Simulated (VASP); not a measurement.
# ScBr (P1) in VASP: notebook

The runs below take ScBr through single point, with r2SCAN, r2SCAN+D4.

Program: VASP 6.6.1. These are calculated values, not measurements. Logs are shortened: lines on timing, memory, paths and dates and some standing lists are left out, and cuts for length are marked.

## (1) The crystal as given

The typed cell holds 2 atoms: a = 4.606 Å, b = 4.576 Å, c = 4.576 Å, α = 59.96°, β = 59.90°, γ = 59.81°.

The cell was built by a generator and needn't be a form met in nature.

## (2) Single point, r2SCAN

Contents of POSCAR:

```
ScBr
1.0
   -0.0034318700      3.2550242300      3.2590550900
    3.2272672300      0.0108593800      3.2447638400
    3.2292856800      3.2427524400      0.0088399200
Sc Br
1 1
Direct
    0.9936750000      0.0062070000      0.9432300000
    0.5057330000      0.4926830000      0.4682610000
```

Contents of INCAR.step1:

```
SYSTEM = ScBr
ALGO     = Normal         ! electronic algorithm
EDIFF    = 1E-4           ! SCF threshold, eV
ENCUT    = 520            ! plane-wave cutoff, eV
GGA      = PE             ! functional
ISMEAR   = -1             ! smearing method
LASPH    = .TRUE.         ! aspherical terms in the spheres
LCHARG   = .FALSE.        ! write CHGCAR
LREAL    = .FALSE.        ! projectors in reciprocal space
LWAVE    = .TRUE.         ! write WAVECAR
NBANDS   = 16             ! bands
NELM     = 100            ! most SCF steps
PREC     = Accurate       ! precision mode
SIGMA    = 0.1            ! smearing width, eV
```

Contents of INCAR.step2:

```
SYSTEM = ScBr
ALGO     = Normal         ! electronic algorithm
EDIFF    = 1E-7           ! SCF threshold, eV
ENCUT    = 520            ! plane-wave cutoff, eV
ISIF     = 2              ! what is computed and relaxed
ISMEAR   = -1             ! smearing method
ISTART   = 1            
LASPH    = .TRUE.         ! aspherical terms in the spheres
LCHARG   = .FALSE.        ! write CHGCAR
LMIXTAU  = .TRUE.       
LREAL    = .FALSE.        ! projectors in reciprocal space
LWAVE    = .FALSE.        ! write WAVECAR
METAGGA  = R2SCAN         ! meta-GGA
NBANDS   = 16             ! bands
NELM     = 100            ! most SCF steps
PREC     = Accurate       ! precision mode
SIGMA    = 0.1            ! smearing width, eV
```

Contents of KPOINTS:

```
Automatic mesh
0
Gamma
  5 5 5
  0 0.5 0
```

Potentials or basis: VASP PAW PBE potentials, release 64 (Sc_sv, Br).

The run is started by

```bash
> cat potpaw_PBE.64/Sc_sv/POTCAR potpaw_PBE.64/Br/POTCAR > POTCAR
> cp INCAR.step1 INCAR
> mpirun -np 1 vasp_std > vasp.out
> cp INCAR.step2 INCAR
> mpirun -np 1 vasp_std > vasp.out
```

OUTCAR:

```text
SYSTEM = ScBr
   EDIFF = 1E-7
   ENCUT = 520
   ISIF = 2
   ISMEAR = -1
   ISTART = 1
   LASPH = .TRUE.
   LREAL = .FALSE.
   METAGGA = R2SCAN
   NELM = 100
   PREC = Accurate

 ion  position               nearest neighbor table
   1  0.994  0.006  0.943-
   2  0.506  0.493  0.468-

  Warning from LATTYP: Got some problem with cell dimensions!
  Tried to take original basis but could not verify dimensions!
  LATTYP: Found a triclinic cell.
 ALAT       =     4.5764466650
 B/A-ratio  =     2.4458727184
 C/A-ratio  =     1.0064908777
 COS(alpha) =     0.0001514516
 COS(beta)  =     0.5028098938
 COS(gamma) =     0.8149527497

  Lattice vectors:

 A1 = (  -3.2272672300,  -0.0108593800,  -3.2447638400)
 A2 = (  -6.4559478800,   6.4651985300,  -6.4663965100)
 A3 = (   0.0034318700,  -3.2550242300,  -3.2590550900)

Analysis of symmetry for initial positions (statically):
=====================================================================
 Subroutine PRICEL returns:
 Original cell was already a primitive cell.

 Routine SETGRP: Setting up the symmetry group for a
 triclinic supercell.

 Subroutine GETGRP returns: Found  1 space group operations
 (whereof  1 operations were pure point group operations)
 out of a pool of  2 trial point group operations.

The static configuration has the point symmetry C_1 .

Analysis of symmetry for dynamics (positions and initial velocities):
=====================================================================
 Subroutine PRICEL returns:
 Original cell was already a primitive cell.

 Routine SETGRP: Setting up the symmetry group for a
 triclinic supercell.

 Subroutine GETGRP returns: Found  1 space group operations
 (whereof  1 operations were pure point group operations)
 out of a pool of  2 trial point group operations.

The dynamic configuration has the point symmetry C_1 .

 Subroutine INISYM returns: Found  1 space group operations
 (whereof  1 operations are pure point group operations),
 and found     1 'primitive' translations

----------------------------------------------------------------------------------------

                                     Primitive cell

  volume of cell :      68.0427

  direct lattice vectors                    reciprocal lattice vectors
    -0.003431870  3.255024230  3.259055090    -0.154636194  0.153576136  0.153288376
     3.227267230  0.010859380  3.244763840     0.154895808 -0.154674118  0.154645923
     3.229285680  3.242752440  0.008839920     0.154702678  0.154740650 -0.154386358

  length of vectors
     4.606151821  4.576446665  4.576440487     0.266449449  0.268015215  0.267792335

  position of ions in fractional coordinates (direct lattice)
     0.993675000  0.006207000  0.943230000
     0.505733000  0.492683000  0.468261000

  ion indices of the primitive-cell ions
   primitive index   ion index
                 1           1
                 2           2

----------------------------------------------------------------------------------------

 KPOINTS: Automatic mesh

Automatic generation of k-mesh.
 Grid dimensions read from file:
 generate k-points for:    5    5    5

 Generating k-lattice:

  Cartesian coordinates                     Fractional coordinates (reciprocal lattice)
    -0.030927239  0.030715227  0.030657675     0.200000000  0.000000000 -0.000000000
     0.030979162 -0.030934824  0.030929185     0.000000000  0.200000000  0.000000000
     0.030940536  0.030948130 -0.030877272    -0.000000000  0.000000000  0.200000000

  Length of vectors
     0.053289890  0.053603043  0.053558467

  Shift w.r.t. Gamma in fractional coordinates (k-lattice)
     0.000000000  0.500000000  0.000000000

 Subroutine IBZKPT returns following result:
 ===========================================

 Found     63 irreducible k-points:

 Following reciprocal coordinates:
            Coordinates               Weight
 -0.000000  0.100000  0.000000      2.000000
  0.200000  0.100000  0.000000      2.000000
  0.400000  0.100000 -0.000000      2.000000
 -0.400000  0.100000 -0.000000      2.000000
 -0.200000  0.100000 -0.000000      2.000000
  0.000000  0.300000  0.000000      2.000000
[... 16 lines left out ...]
 -0.200000  0.300000  0.200000      2.000000
  0.000000  0.500000  0.200000      2.000000
 [... further k-points ...]
   k-points           NKPTS =     63   k-points in BZ     NKDIM =     63   number of bands    NBANDS=     16
   number of dos      NEDOS =    301   number of ions     NIONS =      2
   total plane-waves  NPLWV =  46656
   dimension x,y,z NGX =    36 NGY =   36 NGZ =   36
   dimension x,y,z NGXF=    72 NGYF=   72 NGZF=   72
   ions per type =               1   1
   NGX,Y,Z   is equivalent  to a cutoff of  12.99, 13.08, 13.08 a.u.
   NGXF,Y,Z  is equivalent  to a cutoff of  25.99, 26.16, 26.16 a.u.
 SYSTEM =  ScBr
   PREC   = accura    normal or accurate (medium, high low for compatibility)
   ISTART =      1    job   : 0-new  1-cont  2-samecut
   ICHARG =      0    charge: 1-file 2-atom 10-const
   ISPIN  =      1    spin polarized calculation?
   LNONCOLLINEAR =      F non collinear calculations
   LSORBIT =      F    spin-orbit coupling
   LASPH  =      T    aspherical Exc in radial PAW
   ENCUT  =  520.0 eV  38.22 Ry    6.18 a.u.   8.56  8.51  8.51*2*pi/ulx,y,z
   NELM   =    100;   NELMIN=  2; NELMDL=  0     # of ELM steps
   EDIFF  = 0.1E-06   stopping-criterion for ELM
   LREAL  =      F    real-space projection
   EDIFFG = 0.1E-05   stopping-criterion for IOM
   NSW    =      0    number of steps for IOM
   IBRION =     -1    ionic relax: 0-MD 1-quasi-New 2-CG
   NFREE  =      0    steps in history (QN), initial steepest desc. (CG)
   ISIF   =      2    stress and relaxation
   ISYM   =      2    0-nonsym 1-usesym 2-fastsym
   POTIM  = 0.5000    time-step for ionic-motion
   TEBEG  =    0.0;   TEEND  =   0.0 temperature during run
   PSTRESS=    0.0 pullay stress
   NELECT =      18.0000    total number of electrons
   NUPDOWN=      -1.0000    fix difference up-down
   EMIN   =  10.00;   EMAX   =-10.00  energy-range for DOS
   EFERMI =   0.00;   METHOD = LEGACY
   ISMEAR =    -1;   SIGMA  =   0.10  broadening in eV -4-tet -1-fermi 0-gaus
   EFERMI_NEDOS =   21; number of points for ismear=-14 and -15
   IALGO  =     38    algorithm
   IMIX   =      4    mixing-type and parameters
     AMIX     =   0.40;   BMIX     =  1.00
     AMIX_MAG =   1.60;   BMIX_MAG =  1.00
  volume/ion in A,a.u.               =      34.02       229.59
  Fermi-wavevector in a.u.,A,eV,Ry     =   1.050925  1.985960 15.026865  1.104443
  Thomas-Fermi vector in A             =   2.185948
   LORBIT       =      0    0 simple, 1 ext, 2 COOP (PROOUT), +10 PAW based schemes
   METAGGA = R2SCAN    functional components
   LHFCALC =     F    Hartree Fock is set to
   AEXX    =    0.0000 exact exchange contribution
   IVDW    =     0    specifies the selected vdW correction
   LEPSILON=     F    determine dielectric tensor
   LRPA    =     F    only Hartree local field effects (RPA)
 non-spin polarized calculation
  energy-cutoff  :      520.00
  volume of cell :       68.04
 maximum number of plane-waves:      1850
 NGX is ok and might be reduce to    36
   NGX = 17   NGY = 17   NGZ = 17

 number of electron      18.0000000 magnetization

 Free energy of the ion-electron system (eV)
  ---------------------------------------------------
  ext. energy  EPLUGINS =         0.00000000
  ---------------------------------------------------
  free energy    TOTEN  =       -25.00121949 eV

  energy without entropy =      -24.86935953  energy(sigma->0) =      -24.93528951

 E-fermi :   3.6772     XC(G=0):  -8.5892

 val. band max:        3.6512979170   @ k =   0.0000  -0.1000   0.2000
 cond. band min:       3.7138283081   @ k =   0.2000   0.3000   0.4000
 fundamental gap:      0.0625303911
 Fermi energy:         3.6772456503

 k-point     1 :      -0.0000    0.1000    0.0000
  band No.  band energies     occupation
      1     -49.7114      2.00000
      2     -27.3944      2.00000
      3     -27.3928      2.00000
      4     -27.3908      2.00000
      5     -14.5657      2.00000
      6      -2.0014      2.00000
[... 8 lines left out ...]
     15       9.4693      0.00000
     16      10.2259      0.00000

 k-point     2 :       0.2000    0.1000    0.0000
  band No.  band energies     occupation
      1     -49.7113      2.00000
      2     -27.3969      2.00000
      3     -27.3932      2.00000
      4     -27.3905      2.00000
      5     -14.5335      2.00000
      6      -2.3927      2.00000
[... 8 lines left out ...]
     15       8.7064      0.00000
     16       9.2067      0.00000

 k-point     3 :       0.4000    0.1000   -0.0000
  band No.  band energies     occupation
      1     -49.7111      2.00000
      2     -27.4022      2.00000
      3     -27.3938      2.00000
      4     -27.3914      2.00000
      5     -14.4513      2.00000
      6      -3.1323      2.00000
[... 8 lines left out ...]
     15       6.8495      0.00000
     16       8.0187      0.00000

 k-point     4 :      -0.4000    0.1000   -0.0000
  band No.  band energies     occupation
      1     -49.7111      2.00000
      2     -27.4031      2.00000
      3     -27.3937      2.00000
      4     -27.3919      2.00000
      5     -14.4329      2.00000
      6      -3.2685      2.00000
[... 8 lines left out ...]
     15       6.6981      0.00000
     16       7.7921      0.00000
[... 324 lines left out ...]
 k-point    22 :      -0.4000    0.3000    0.2000
  band No.  band energies     occupation
      1     -49.7110      2.00000
      2     -27.4015      2.00000
      3     -27.3968      2.00000
      4     -27.3922      2.00000
      5     -14.4196      2.00000
      6      -3.0091      2.00000
[... 8 lines left out ...]
     15       6.1914      0.00000
     16       7.6828      0.00000

 k-point    23 :      -0.2000    0.3000    0.2000
  band No.  band energies     occupation
      1     -49.7110      2.00000
      2     -27.4008      2.00000
      3     -27.3961      2.00000
      4     -27.3930      2.00000
      5     -14.4304      2.00000
      6      -3.0112      2.00000
[... 8 lines left out ...]
     15       6.6705      0.00000
     16       8.0068      0.00000

 k-point    24 :       0.0000    0.5000    0.2000
  band No.  band energies     occupation
      1     -49.7110      2.00000
      2     -27.3994      2.00000
      3     -27.3964      2.00000
      4     -27.3944      2.00000
      5     -14.4234      2.00000
      6      -3.1275      2.00000
[... 8 lines left out ...]
     15       6.3450      0.00000
     16       7.9485      0.00000

 [... further k-points ...]

------------------------ aborting loop because EDIFF is reached ----------------------------------------

  FORCE on cell =-STRESS in cart. coord.  units (eV):
  Direction    XX          YY          ZZ          XY          YZ          ZX
  --------------------------------------------------------------------------------------
  -------------------------------------------------------------------------------------
  Total       -3.4101696     -3.3395044     -3.3692690     -0.0211854      0.0128006      0.0126860
  in kB      -80.2980112    -78.6340829    -79.3349396     -0.4988444      0.3014106      0.2987136
  external PRESSURE =     -79.4223446 kB  Pullay stress =       0.0000000 kB

 VOLUME and BASIS-vectors are now :
 -----------------------------------------------------------------------------
  energy-cutoff  :      520.00
  volume of cell :       68.04
      direct lattice vectors                 reciprocal lattice vectors
    -0.003431870  3.255024230  3.259055090    -0.154636194  0.153576136  0.153288376
     3.227267230  0.010859380  3.244763840     0.154895808 -0.154674118  0.154645923
     3.229285680  3.242752440  0.008839920     0.154702678  0.154740650 -0.154386358

 POSITION                                       TOTAL-FORCE (eV/Angst)
 -----------------------------------------------------------------------------------
      3.06258      6.29316      3.26692        -0.027467     -0.072428     -0.001173
      3.10043      3.16998      3.25099         0.027467      0.072428      0.001173
 -----------------------------------------------------------------------------------
    total drift:                                0.000587     -0.000516      0.000193

  FREE ENERGIE OF THE ION-ELECTRON SYSTEM (eV)
  ---------------------------------------------------
  free  energy   TOTEN  =       -25.0012194862 eV

  energy  without entropy=      -24.8693595277  energy(sigma->0) =      -24.93528951
```

It took 2.9 min on 1 thread of Intel Xeon Platinum 8488C (Sapphire Rapids), shared host; peak memory 0.25 GiB.

What came out:

```
Free energy            : -25.0012 eV
Pressure               : -7.9 GPa
Largest force          : 0.077 eV/Å
Band gap on the k mesh : none (metal or under the smearing width)
```

Forces on the atoms (eV/Å):
```
Sc  -0.027 -0.072 -0.001
Br   0.027  0.072  0.001
```

Caveat: the PAW data sets were made with another functional, which shifts forces and pressure a little.

## (3) Single point, r2SCAN+D4

POSCAR is that of step 2.

Contents of INCAR.step1:

```
SYSTEM = ScBr
PREC = Accurate ; ENCUT = 520
ISMEAR = -1 ; SIGMA = 0.1
LREAL = .FALSE. ; LASPH = .TRUE.
NELM = 100 ; NBANDS = 16
GGA = PE ; ALGO = Normal
EDIFF = 1E-4 ; LWAVE = .TRUE.
LCHARG = .FALSE.
```

Contents of INCAR.step2:

```
SYSTEM = ScBr
PREC = Accurate ; ENCUT = 520
EDIFF = 1E-7 ; ISMEAR = -1
SIGMA = 0.1 ; LREAL = .FALSE.
LASPH = .TRUE. ; NELM = 100
ALGO = Normal ; ISIF = 2
LWAVE = .FALSE. ; LCHARG = .FALSE.
METAGGA = R2SCAN ; LMIXTAU = .TRUE.
IVDW = 13 ; VDW_S6 = 1.0
VDW_S8 = 0.6018749 ; VDW_A1 = 0.51559235
VDW_A2 = 5.77342911 ; NBANDS = 16
ISTART = 1
```

KPOINTS is that of step 2.

Potentials or basis: VASP PAW PBE potentials, release 64 (Sc_sv, Br).

The run is started by

```bash
> cat potpaw_PBE.64/Sc_sv/POTCAR potpaw_PBE.64/Br/POTCAR > POTCAR
> cp INCAR.step1 INCAR
> mpirun -np 1 vasp_std > vasp.out
> cp INCAR.step2 INCAR
> mpirun -np 1 vasp_std > vasp.out
```

It took 2.9 min on 1 thread of Intel Xeon Platinum 8488C (Sapphire Rapids), shared host; peak memory 0.25 GiB.

It converged, with:

```
Free energy                : -25.1509 eV
Pressure                   : -8.3 GPa
Largest force              : 0.078 eV/Å
Band gap on the k mesh     : none (metal or under the smearing width)
Dispersion energy per atom : -0.075 eV
```

Forces on the atoms (eV/Å):
```
Sc  -0.028 -0.073 -0.001
Br   0.028  0.073  0.001
```

Stress tensor (GPa, compression positive):
```
-8.36 -0.05  0.03
-0.05 -8.20  0.03
 0.03  0.03 -8.26
```

Levels at points of the mesh, in eV from the Fermi level:
| k point | band 7 | band 8 | band 9 | band 10 | band 11 | band 12 |
| --- | --- | --- | --- | --- | --- | --- |
| (0.00, 0.50, 0.00) | -5.86 | -5.85 | 0.44 | 0.48 | 0.58 | 0.63 |

Caveat: the PAW data sets were made with another functional, which shifts forces and pressure a little; pairwise dispersion overbinds metals, which lowers pressure and volume.
